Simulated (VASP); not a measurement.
# KSrSnH (P3m1) in VASP: density of states with PBE

Aim: the density of states of KSrSnH with PBE.

Everything below comes from runs of VASP 6.6.1. Logs are shortened: lines on timing, memory, paths and dates and some standing lists are left out, and cuts for length are marked.

### 1 The structure

It takes space group P3m1 (No. 156, trigonal). Conventional cell: a = 4.871 Å, b = 4.871 Å, c = 5.640 Å, α = 90.00°, β = 90.00°, γ = 120.00°. Sr (site symmetry 3m) has 3 H at 2.83 Å as nearest neighbours. Sn (site symmetry 3m) has 3 K at 2.93 Å as nearest neighbours. Around H (site symmetry 3m) lie 1 K at 1.90 Å. Around K (site symmetry 3m) lie 1 H at 1.90 Å.

The cell was built by a generator and needn't be a form met in nature.

### 2 Density of states, PBE

Contents of POSCAR:

```
KSrSnH
1.0
    4.8708300000      0.0000000000      0.0000000000
   -2.4354150000      4.2182680000      0.0000000000
    0.0000000000      0.0000000000      5.6404230000
Sr Sn H K
1 1 1 1
Direct
    0.0000000000      0.0000000000      0.0000000000
    0.3333000000      0.6667000000      0.4521000000
    0.6667000000      0.3333000000      0.9366000000
    0.6667000000      0.3333000000      0.6006000000
```

Contents of INCAR.step1:

```
SYSTEM = KSrSnH
PREC = Accurate
ENCUT = 520
EDIFF = 1E-6
ISMEAR = -1
SIGMA = 0.1
LREAL = .FALSE.
LASPH = .TRUE.
NELM = 100
ALGO = Fast
ISIF = 2
LWAVE = .FALSE.
LCHARG = .TRUE.
GGA = PE
NBANDS = 25
```

Contents of KPOINTS.step1:

```
regular mesh
0
G
  8 8 6
  0 0 0
```

Contents of INCAR.step2:

```
SYSTEM = KSrSnH
PREC = Accurate
ENCUT = 520
EDIFF = 1E-6
ISMEAR = -5
SIGMA = 0.1
LREAL = .FALSE.
LASPH = .TRUE.
NELM = 100
ALGO = Fast
ISIF = 2
LWAVE = .FALSE.
LCHARG = .FALSE.
GGA = PE
LORBIT = 11
NBANDS = 25
NEDOS = 1001
ICHARG = 11
```

Contents of KPOINTS.step2:

```
regular mesh
0
G
  12 12 9
  0 0 0
```

Potentials or basis: VASP PAW PBE potentials, release 64 (Sr_sv, Sn_d, H, K_sv).

Launch:

```bash
$ cat potpaw_PBE.64/Sr_sv/POTCAR potpaw_PBE.64/Sn_d/POTCAR potpaw_PBE.64/H/POTCAR potpaw_PBE.64/K_sv/POTCAR > POTCAR
$ cp INCAR.step1 INCAR
$ cp KPOINTS.step1 KPOINTS
$ mpirun -np 1 vasp_std > vasp.out
$ cp INCAR.step2 INCAR
$ cp KPOINTS.step2 KPOINTS
$ mpirun -np 1 vasp_std > vasp.out
```

OUTCAR:

```text
SYSTEM = KSrSnH
   PREC = Accurate
   ENCUT = 520
   EDIFF = 1E-6
   ISMEAR = -5
   LREAL = .FALSE.
   LASPH = .TRUE.
   NELM = 100
   ISIF = 2
   GGA = PE
   LORBIT = 11
   ICHARG = 11

 ion  position               nearest neighbor table
   1  0.000  0.000  0.000-   3 2.83   3 2.83   3 2.83   4 3.60   4 3.60   4 3.60   2 3.80   2 3.80
                             2 3.80   2 4.18   2 4.18   2 4.18   4 4.40   4 4.40   4 4.40
   2  0.333  0.667  0.452-   4 2.93   4 2.93   4 2.93   1 3.80   1 3.80   1 3.80   1 4.18   1 4.18
                             1 4.18
   3  0.667  0.333  0.937-   4 1.90   1 2.83   1 2.83   1 2.83
   4  0.667  0.333  0.601-   3 1.90   2 2.93   2 2.93   2 2.93   1 3.60   1 3.60   1 3.60   1 4.40
                             1 4.40   1 4.40

  LATTYP: Found a hexagonal cell.
 ALAT       =     4.8708300000
 C/A-ratio  =     1.1580003819

  Lattice vectors:

 A1 = (   4.8708300000,   0.0000000000,   0.0000000000)
 A2 = (  -2.4354150000,   4.2182680000,   0.0000000000)
 A3 = (   0.0000000000,   0.0000000000,   5.6404230000)

Analysis of symmetry for initial positions (statically):
=====================================================================
 Subroutine PRICEL returns:
 Original cell was already a primitive cell.

 Routine SETGRP: Setting up the symmetry group for a
 hexagonal supercell.

 Subroutine GETGRP returns: Found  2 space group operations
 (whereof  2 operations were pure point group operations)
 out of a pool of 24 trial point group operations.

The static configuration has the point symmetry C_1h.

Analysis of symmetry for dynamics (positions and initial velocities):
=====================================================================
 Subroutine PRICEL returns:
 Original cell was already a primitive cell.

 Routine SETGRP: Setting up the symmetry group for a
 hexagonal supercell.

 Subroutine GETGRP returns: Found  2 space group operations
 (whereof  2 operations were pure point group operations)
 out of a pool of 24 trial point group operations.

The dynamic configuration has the point symmetry C_1h.

 Subroutine INISYM returns: Found  2 space group operations
 (whereof  2 operations are pure point group operations),
 and found     1 'primitive' translations

----------------------------------------------------------------------------------------

                                     Primitive cell

  volume of cell :     115.8908

  direct lattice vectors                    reciprocal lattice vectors
     4.870830000  0.000000000  0.000000000     0.205303819  0.118532061  0.000000000
    -2.435415000  4.218268000  0.000000000     0.000000000  0.237064122  0.000000000
     0.000000000  0.000000000  5.640423000     0.000000000  0.000000000  0.177291668

  length of vectors
     4.870830000  4.870834748  5.640423000     0.237064353  0.237064122  0.177291668

  position of ions in fractional coordinates (direct lattice)
     0.000000000  0.000000000  0.000000000
     0.333300000  0.666700000  0.452100000
     0.666700000  0.333300000  0.936600000
     0.666700000  0.333300000  0.600600000

  ion indices of the primitive-cell ions
   primitive index   ion index
                 1           1
                 2           2
                 3           3
                 4           4

----------------------------------------------------------------------------------------

 KPOINTS: regular mesh

Automatic generation of k-mesh.
 Grid dimensions read from file:
 generate k-points for:   12   12    9

 Generating k-lattice:

  Cartesian coordinates                     Fractional coordinates (reciprocal lattice)
     0.017108652  0.009877672  0.000000000     0.083333333  0.000000000  0.000000000
     0.000000000  0.019755344  0.000000000     0.000000000  0.083333333  0.000000000
     0.000000000  0.000000000  0.019699074     0.000000000  0.000000000  0.111111111

  Length of vectors
     0.019755363  0.019755344  0.019699074

  Shift w.r.t. Gamma in fractional coordinates (k-lattice)
     0.000000000  0.000000000  0.000000000

 TETIRR: Found   1950 inequivalent tetrahedra from     7776

 Subroutine IBZKPT returns following result:
 ===========================================

 Found    355 irreducible k-points:

 Following reciprocal coordinates:
            Coordinates               Weight
  0.000000  0.000000  0.000000      1.000000
  0.083333  0.000000  0.000000      4.000000
 -0.083333  0.083333  0.000000      2.000000
  0.166667 -0.000000  0.000000      4.000000
 -0.166667  0.166667  0.000000      2.000000
  0.250000  0.000000  0.000000      4.000000
[... 16 lines left out ...]
 -0.083333  0.416667  0.000000      4.000000
 -0.416667  0.333333  0.000000      4.000000
 [... further k-points ...]
   k-points           NKPTS =    355   k-points in BZ     NKDIM =    355   number of bands    NBANDS=     25
   number of dos      NEDOS =   1001   number of ions     NIONS =      4
   total plane-waves  NPLWV =  54432
   dimension x,y,z NGX =    36 NGY =   36 NGZ =   42
   dimension x,y,z NGXF=    72 NGYF=   72 NGZF=   84
   ions per type =               1   1   1   1
   NGX,Y,Z   is equivalent  to a cutoff of  12.29, 12.29, 12.38 a.u.
   NGXF,Y,Z  is equivalent  to a cutoff of  24.57, 24.57, 24.76 a.u.
 SYSTEM =  KSrSnH
   PREC   = accura    normal or accurate (medium, high low for compatibility)
   ISTART =      0    job   : 0-new  1-cont  2-samecut
   ICHARG =     11    charge: 1-file 2-atom 10-const
   ISPIN  =      1    spin polarized calculation?
   LNONCOLLINEAR =      F non collinear calculations
   LSORBIT =      F    spin-orbit coupling
   LASPH  =      T    aspherical Exc in radial PAW
   ENCUT  =  520.0 eV  38.22 Ry    6.18 a.u.   9.06  9.06 10.49*2*pi/ulx,y,z
   NELM   =    100;   NELMIN=  2; NELMDL=  0     # of ELM steps
   EDIFF  = 0.1E-05   stopping-criterion for ELM
   LREAL  =      F    real-space projection
   EDIFFG = 0.1E-04   stopping-criterion for IOM
   NSW    =      0    number of steps for IOM
   IBRION =     -1    ionic relax: 0-MD 1-quasi-New 2-CG
   NFREE  =      0    steps in history (QN), initial steepest desc. (CG)
   ISIF   =      2    stress and relaxation
   ISYM   =      2    0-nonsym 1-usesym 2-fastsym
   POTIM  = 0.5000    time-step for ionic-motion
   TEBEG  =    0.0;   TEEND  =   0.0 temperature during run
   PSTRESS=    0.0 pullay stress
   NELECT =      34.0000    total number of electrons
   NUPDOWN=      -1.0000    fix difference up-down
   EMIN   =  10.00;   EMAX   =-10.00  energy-range for DOS
   EFERMI =   0.00;   METHOD = LEGACY
   ISMEAR =    -5;   SIGMA  =   0.10  broadening in eV -4-tet -1-fermi 0-gaus
   EFERMI_NEDOS =   21; number of points for ismear=-14 and -15
   IALGO  =     68    algorithm
   IMIX   =      4    mixing-type and parameters
     AMIX     =   0.40;   BMIX     =  1.00
     AMIX_MAG =   1.60;   BMIX_MAG =  1.00
  volume/ion in A,a.u.               =      28.97       195.52
  Fermi-wavevector in a.u.,A,eV,Ry     =   1.087806  2.055656 16.100078  1.183322
  Thomas-Fermi vector in A             =   2.223974
   LORBIT       =     11    0 simple, 1 ext, 2 COOP (PROOUT), +10 PAW based schemes
   GGA     = PE    functional components
   LHFCALC =     F    Hartree Fock is set to
   AEXX    =    0.0000 exact exchange contribution
   IVDW    =     0    specifies the selected vdW correction
   LEPSILON=     F    determine dielectric tensor
   LRPA    =     F    only Hartree local field effects (RPA)
 non-spin polarized calculation
 RMM-DIIS sequential band-by-band and
 Fermi weights with tetrahedron method with Bloechl corrections
  energy-cutoff  :      520.00
  volume of cell :      115.89
 maximum number of plane-waves:      3147

 number of electron      33.9999997 magnetization

 Free energy of the ion-electron system (eV)
  ---------------------------------------------------
  ext. energy  EPLUGINS =         0.00000000
  ---------------------------------------------------
  free energy    TOTEN  =        -8.37541599 eV

  energy without entropy =       -8.37541599  energy(sigma->0) =       -8.37541599

 E-fermi :   2.2885     XC(G=0):  -8.3096

 val. band max:        2.3105502906   @ k =  -0.0833   0.1667   0.3333
 cond. band min:       2.2601047240   @ k =   0.2500   0.2500   0.3333
 fundamental gap:     -0.0504455666
 Fermi energy:         2.2884878534

 k-point     1 :       0.0000    0.0000    0.0000
  band No.  band energies     occupation
      1     -33.6505      2.00000
      2     -27.8558      2.00000
      3     -18.8367      2.00000
      4     -18.8367      2.00000
      5     -18.6563      2.00000
      6     -18.6561      2.00000
[... 17 lines left out ...]
     24       6.0002      0.00000
     25       7.6411      0.00000

 k-point     2 :       0.0833    0.0000    0.0000
  band No.  band energies     occupation
      1     -33.6504      2.00000
      2     -27.8557      2.00000
      3     -18.8362      2.00000
      4     -18.8359      2.00000
      5     -18.6563      2.00000
      6     -18.6561      2.00000
[... 17 lines left out ...]
     24       6.4847      0.00000
     25       7.7312      0.00000

 k-point     3 :      -0.0833    0.0833    0.0000
  band No.  band energies     occupation
      1     -33.6504      2.00000
      2     -27.8557      2.00000
      3     -18.8363      2.00000
      4     -18.8359      2.00000
      5     -18.6563      2.00000
      6     -18.6561      2.00000
[... 552 lines left out ...]
 k-point    23 :      -0.0833    0.4167    0.0000
  band No.  band energies     occupation
      1     -33.6492      2.00000
      2     -27.8537      2.00000
      3     -18.8308      2.00000
      4     -18.8261      2.00000
      5     -18.6573      2.00000
      6     -18.6554      2.00000
[... 17 lines left out ...]
     24       7.1919      0.00000
     25       8.1624      0.00000

 k-point    24 :      -0.4167    0.3333    0.0000
  band No.  band energies     occupation
      1     -33.6492      2.00000
      2     -27.8537      2.00000
      3     -18.8308      2.00000
      4     -18.8261      2.00000
      5     -18.6574      2.00000
      6     -18.6554      2.00000
[... 17 lines left out ...]
     24       7.1925      0.00000
     25       8.1693      0.00000

 [... further k-points ...]

------------------------ aborting loop because EDIFF is reached ----------------------------------------

  FORCE on cell =-STRESS in cart. coord.  units (eV):
  Direction    XX          YY          ZZ          XY          YZ          ZX
  --------------------------------------------------------------------------------------
  -------------------------------------------------------------------------------------
  Total        1.7175912      1.7225621      4.9752212      0.0043011      0.0005915     -0.0010245
  in kB       23.7455142     23.8142365     68.7818988      0.0594617      0.0081775     -0.0141641
  external PRESSURE =      38.7805498 kB  Pullay stress =       0.0000000 kB

 VOLUME and BASIS-vectors are now :
 -----------------------------------------------------------------------------
  energy-cutoff  :      520.00
  volume of cell :      115.89
      direct lattice vectors                 reciprocal lattice vectors
     4.870830000  0.000000000  0.000000000     0.205303819  0.118532061  0.000000000
    -2.435415000  4.218268000  0.000000000     0.000000000  0.237064122  0.000000000
     0.000000000  0.000000000  5.640423000     0.000000000  0.000000000  0.177291668

 POSITION                                       TOTAL-FORCE (eV/Angst)
 -----------------------------------------------------------------------------------
      0.00000      0.00000      0.00000         0.000252     -0.000146      0.275087
     -0.00024      2.81232      2.55004         0.002016     -0.001164     -0.622173
      2.43566      1.40595      5.28282        -0.000119      0.000069      2.587106
      2.43566      1.40595      3.38764        -0.002149      0.001241     -2.240020
 -----------------------------------------------------------------------------------
    total drift:                               -0.000012      0.000035      0.012766

  FREE ENERGIE OF THE ION-ELECTRON SYSTEM (eV)
  ---------------------------------------------------
  free  energy   TOTEN  =        -8.3754159903 eV

  energy  without entropy=       -8.3754159903  energy(sigma->0) =       -8.37541599

 total charge

# of ion       s       p       d       tot
------------------------------------------
    1        2.012   5.746   0.153   7.910
    2        1.272   1.041   9.923  12.235
    3        0.527   0.003   0.000   0.530
    4        2.004   5.588   0.114   7.706
--------------------------------------------------
tot          5.814  12.377  10.190  28.382
```

It took 13 min on 1 thread of Intel Xeon 6975P-C (Granite Rapids), shared host; peak memory 1.1 GiB.

Results:

```yaml
Valence_electrons_inside_the_program's_atomic_spheres: Sr 7.91; Sn 12.23; H 0.53; K 7.71
```

Levels at points of the mesh, in eV from the Fermi level:
```csv
k point,band 14,band 15,band 16,band 17,band 18,band 19,band 20,band 21
"(0.00, 0.00, 0.00)",-6.95,-2.47,-0.14,0.45,0.45,2.39,3.14,3.14
"(0.50, 0.00, 0.00)",-6.17,-2.59,-1.05,-0.01,0.63,1.94,2.94,3.24
"(0.50, 0.50, 0.00)",-6.17,-2.59,-1.05,-0.01,0.63,1.94,2.94,3.24
```

States per cell in windows of 0.5 eV (zero at the Fermi level; states under -8 eV left out):
```tsv
from (eV)	total	Sr1_d	Sn2_p	Sn2_s	K4_d	H3_s	K4_p
-8.0	0.00	0.00	0.00	0.00	0.00	0.00	0.00
-7.5	0.00	0.00	0.00	0.00	0.00	0.00	0.00
-7.0	0.47	0.00	0.00	0.27	0.00	0.00	0.01
-6.5	1.58	0.00	0.00	0.97	0.01	0.00	0.06
-6.0	0.00	0.00	0.00	0.00	0.00	0.00	0.00
-5.5	0.00	0.00	0.00	0.00	0.00	0.00	0.00
-5.0	0.00	0.00	0.00	0.00	0.00	0.00	0.00
-4.5	0.00	0.00	0.00	0.00	0.00	0.00	0.00
-4.0	0.00	0.00	0.00	0.00	0.00	0.00	0.00
-3.5	0.00	0.00	0.00	0.00	0.00	0.00	0.00
-3.0	0.51	0.01	0.02	0.01	0.01	0.09	0.02
-2.5	1.49	0.02	0.05	0.02	0.02	0.30	0.04
-2.0	0.12	0.00	0.00	0.00	0.00	0.03	0.01
-1.5	0.64	0.01	0.13	0.00	0.01	0.02	0.02
-1.0	1.55	0.04	0.35	0.01	0.03	0.04	0.03
-0.5	1.82	0.07	0.47	0.01	0.04	0.05	0.03
0.0	1.79	0.06	0.62	0.00	0.06	0.01	0.05
0.5	0.30	0.01	0.11	0.00	0.01	0.00	0.01
1.0	0.00	0.00	0.00	0.00	0.00	0.00	0.00
1.5	0.13	0.01	0.00	0.00	0.01	0.00	0.00
2.0	1.44	0.17	0.04	0.03	0.06	0.01	0.01
2.5	1.57	0.33	0.06	0.01	0.07	0.01	0.02
3.0	2.37	0.64	0.07	0.03	0.11	0.00	0.02
3.5	1.61	0.50	0.06	0.01	0.08	0.01	0.01
4.0	2.03	0.61	0.12	0.02	0.10	0.02	0.02
4.5	2.33	0.77	0.10	0.02	0.14	0.03	0.01
5.0	1.40	0.34	0.07	0.01	0.12	0.02	0.01
5.5	1.11	0.22	0.07	0.01	0.11	0.02	0.01
6.0	0.05	0.01	0.00	0.00	0.01	0.00	0.00
6.5	0.00	0.00	0.00	0.00	0.00	0.00	0.00
7.0	0.00	0.00	0.00	0.00	0.00	0.00	0.00
7.5	0.00	0.00	0.00	0.00	0.00	0.00	0.00
```

Caveat: tetrahedron occupations give inexact forces and stress in metals.
